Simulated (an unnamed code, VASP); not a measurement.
# TePtSe in two plane-wave programs, part 3 of 3

Wanted: the spread between two codes on one cell, functional and k mesh. The cell is taken from a series of runs on this material, whose earlier steps may have relaxed, scaled, displaced or heated it; both programs get it as it stands.

VASP 6.6.1 and the unnamed code.

So far: Set-up; the unnamed code: zone-centre phonons, PBEsol, pair 1; VASP: zone-centre phonons, PBEsol, pair 1; Comparison.

**5. VASP: zone-centre phonons, PBEsol, pair 2**

Level of this step: PBEsol; plane waves and PAW (Pt, Se, Te) (VASP).

Second derivatives magnify differences that forces hide, and they need a tight electronic threshold.

Contents of INCAR:

```
SYSTEM = TePtSe
PREC = Accurate
ENCUT = 500
EDIFF = 1E-08
NELM = 120
ISMEAR = 0
SIGMA = 0.01
LREAL = .FALSE.
ALGO = Normal
GGA = PS
NBANDS = 17
LASPH = .TRUE.
LORBIT = 11
LWAVE = .FALSE.
LCHARG = .FALSE.
ISIF = 2
IBRION = 8
GGA_COMPAT = .FALSE.
EFERMI = MIDGAP
NELMDL = -8
KPAR = 2
```

Contents of POSCAR:

```
TePtSe
1.0
    3.8405849639      0.0000000000      0.0000000000
   -1.9202924819      3.3593045855      0.0000000000
    0.0000000000      0.0000000000     30.0000000000
Pt Se Te
1 1 1
Direct
    0.9998641052      0.9997282103      0.3335731978
    0.3323709343      0.6647418685      0.3757022762
    0.6677649606      0.3355299211      0.2873911926
```

Contents of KPOINTS:

```
Automatic mesh
0
Gamma
9 9 1
0 0 0
```

PAW data sets: Pt, Se and Te (PBE family, release 64).

Command:

```
$ mpirun -np 2 vasp_std
```

Numbers of over 12 decimals in the logs are rounded to 6 here.

The log of the run:

```text
[banner, memory and clock lines left out]
running    2 mpi-ranks, on    1 nodes
[...]
[... a notice as in an earlier step ...]

 LDA part: xc-table for (Slater+PW92), standard interpolation
 POSCAR, INCAR and KPOINTS ok, starting setup
[...]
entering main loop
       N       E                     dE             d eps       ncg     rms          rms(c)
DAV:   1     0.165925438309E+03    0.16593E+03   -0.63897E+03   850   0.862E+02
DAV:   2     0.360037724344E+01   -0.16233E+03   -0.15295E+03  1378   0.151E+02
DAV:   3    -0.157278507818E+02   -0.19328E+02   -0.19042E+02  1073   0.654E+01
DAV:   4    -0.160827512454E+02   -0.35490E+00   -0.35408E+00  1172   0.105E+01
[...]
DAV:  30    -0.152942539156E+02   -0.38089E-07    0.29730E-10   878   0.613E-05    0.343E-05
DAV:  31    -0.152942539374E+02   -0.21827E-07    0.38253E-10   856   0.328E-05    0.131E-05
DAV:  32    -0.152942539426E+02   -0.51632E-08    0.48576E-10   915   0.189E-05
   1 F= -.15294254E+02 E0= -.15294254E+02  d E =0.000000E+00
[...]
RMM:   8    -0.407193759533E-01    0.62753E-07   -0.95891E-09  1526   0.482E-04    0.304E-04
RMM:   9    -0.407193365177E-01    0.39436E-07    0.39526E-09  1552   0.156E-04    0.855E-05
RMM:  10    -0.407193286525E-01    0.78653E-08   -0.10483E-08  1552   0.625E-05    0.365E-05
 first order change of Fermi-energy   0.78681E+00
 force on displaced ion       3 direction 2 :  -0.000  -8.582   0.043
 Linear response progress:
  Degree of freedom:   9/  9
       N       E                     dE             d eps       ncg     rms          rms(c)
RMM:   1    -0.779190058972E-01   -0.77919E-01    0.28101E-02  1995   0.104E+00
RMM:   2    -0.768562984912E-01    0.10627E-02   -0.14659E-03  1391   0.211E-01    0.148E-01
RMM:   3    -0.766594442901E-01    0.19685E-03   -0.13075E-04  1449   0.591E-02    0.100E-01
RMM:   4    -0.765356564446E-01    0.12379E-03   -0.11909E-04  1544   0.513E-02    0.222E-02
[...]
RMM:  17    -0.765661775443E-01   -0.51937E-07   -0.72984E-08  1673   0.552E-05    0.550E-06
RMM:  18    -0.765661972999E-01   -0.19756E-07   -0.10688E-07  1651   0.413E-05    0.662E-06
RMM:  19    -0.765662067144E-01   -0.94145E-08   -0.24350E-08  1540   0.250E-05    0.351E-06
 first order change of Fermi-energy  -0.36242E+00
 force on displaced ion       3 direction 3 :   0.000   0.043  -9.943
 Linear response finished
```

Parts of OUTCAR (step 5):

```text
  Total       -0.1629431     -0.5538955     -0.0115358     -0.0000000      0.0001689      0.0000000
  in kB       -0.6744946     -2.2928222     -0.0477519     -0.0000000      0.0006992      0.0000000
  external PRESSURE =      -1.0050229 kB  Pullay stress =       0.0000000 kB

 POSITION                                       TOTAL-FORCE (eV/Angst)
 -----------------------------------------------------------------------------------
      1.92029      3.35839     10.00720         0.000000      0.000359     -0.005279
      0.00000      2.23307     11.27107        -0.000000     -0.000208      0.004012
      1.92029      1.12715      8.62174        -0.000000     -0.000152      0.001267
 -----------------------------------------------------------------------------------
    total drift:                               -0.000000      0.000062      0.000127

[... 1 part as in an earlier step ...]

[... 1 further part left out ...]
```

**6. The unnamed code: zone-centre phonons, PBEsol, pair 2**

The same cell, functional and mesh now go to the unnamed code, which takes its cutoff from its data sets.

The cell is taken from a series of runs on this material, whose earlier steps may have relaxed, scaled, displaced or heated it; both programs get it as it stands.

Contents of input.yaml:

```yaml
crystal:
  lattice:
    - [3.8405849639, 0.0, 0.0]
    - [-1.9202924819, 3.3593045855, 0.0]
    - [0.0, 0.0, 30.0]
  atoms:
    - { symbol: Pt, position: [-0.0001358948, -0.0002717897, 0.3335731978] }
    - { symbol: Se, position: [0.3323709343, 0.6647418685, 0.3757022762] }
    - { symbol: Te, position: [0.6677649606, 0.3355299211, 0.2873911926] }
  periodic: [true, true, false]
kpoints:
  mp_grid: { grid: [9, 9, 1] }
hamiltonian:
  xc: pbesol
  pseudopotentials: { kind: paw, paw: { folder: soft_1 }, xc_functional: pbe }
scf:
  occupations: { method: fixed }
output:
  eigenvalues: true
phonons:
  method: dfpt
```

Command:

```
$ dft run input.yaml --threads 4 --pin off --max-ram 16384MiB --backend cpu --events-out ev --progress --plain --runs-dir out
```

The log of the run:

```text
[...]
Crystal: 3 atoms, lattice volume = 387.051 Å³
Basis set: ecut = 420 eV, 7613 PW (Γ), exchange–correlation on 54×54×432 points (8 copies of the dense FFT grid, shifted against one another)
Bands: 30, of which v1, the nominal top of the filled ones, is band 25 counted from 1 (24 counted from 0)
Symmetry: 2 space group operations
k-points: 25 of 81 (time reversal used)
[...]
k-point 24: bands = [... 21 lower, -7.8900, -7.1340, -6.9042, -5.7370, -4.1635, -3.3273, -0.0923 (-0.0923°), 0.7301, ... 1 higher]
  ° read free of the cell's end (the report's vacuum.weakly_bound_levels)
[...]
ASR residual: 2.386e-4 → 0.000e0 eV/Å²; symmetrization residual: 4.729e-5 eV/Å²
  ASR residual per site (eV/Å²): 9.15e-5 1.38e-4 2.39e-4
  Γ frequencies (cm⁻¹): 0.00 0.00 0.00 150.59 151.66 172.83 195.03 196.86 208.33
[...]
[key lines of the parts left out:]
SCF converged after 13 iterations
Free energy (F): -24712.140461 eV
Fermi energy:    -5.248860 eV
```

Run time: 2 min. Hardware: 4 threads of Arm Neoverse V1, shared host; peak memory 1.5 GiB.

**7. Side by side**

What differs besides the data sets and the points named for the pairs above, as far as they apply: the data sets hold 50 valence electrons in the unnamed code (on its PAW soft_1 files) and 22 in VASP. Total energies have different zeros and are not compared.

The two programs side by side:

| quantity | unnamed code | VASP | difference |
| --- | --- | --- | --- |
| optical mode 1 (cm⁻¹) | 150.6 | 150.7 | -0.09 % |
| optical mode 2 (cm⁻¹) | 151.7 | 151.8 | -0.09 % |
| optical mode 3 (cm⁻¹) | 172.8 | 173.3 | -0.29 % |
| optical mode 4 (cm⁻¹) | 195.0 | 195.5 | -0.25 % |
| optical mode 5 (cm⁻¹) | 196.9 | 197.4 | -0.26 % |
| optical mode 6 (cm⁻¹) | 208.3 | 208.8 | -0.22 % |

Modes are paired by rising frequency, not by their patterns, so a pair may set unlike modes beside each other; they are those without the splitting of longitudinal modes. Where the cell holds vacuum, a pressure given here is an average over it and none of the material.

**8. Outcome**

```
r.m.s. difference of the optical zone-centre modes, each program's sorted by frequency (zone-centre phonons, PBEsol, pair 1) : 0.41 cm⁻¹
r.m.s. difference of the optical zone-centre modes, each program's sorted by frequency (zone-centre phonons, PBEsol, pair 2) : 0.41 cm⁻¹
```

What this shows: The r.m.s. difference of the optical zone-centre modes, each program's sorted by frequency is 0.41 cm⁻¹ (zone-centre phonons, PBEsol, pair 1). The data sets hold unlike numbers of valence electrons (50 in the unnamed code and 22 in VASP), so part of the differences may come from the potentials. How closely two codes agree says nothing of how well the functional describes the real material.

[Lines on the potential files, build, host, timing and source positions are cut from VASP's logs without a mark.]

[Logs are printed without paths, hosts, clocks, repeated set-up lines and the standing remarks that a program may print on its own settings, such as how far it seeks lower states.]

[Hosts, paths, dates, database ids (printed as entryN), source tags and the programs' standing remarks are cut or masked in the printed files.]

[VASP runs that did not converge can be left out without a line of their own.]
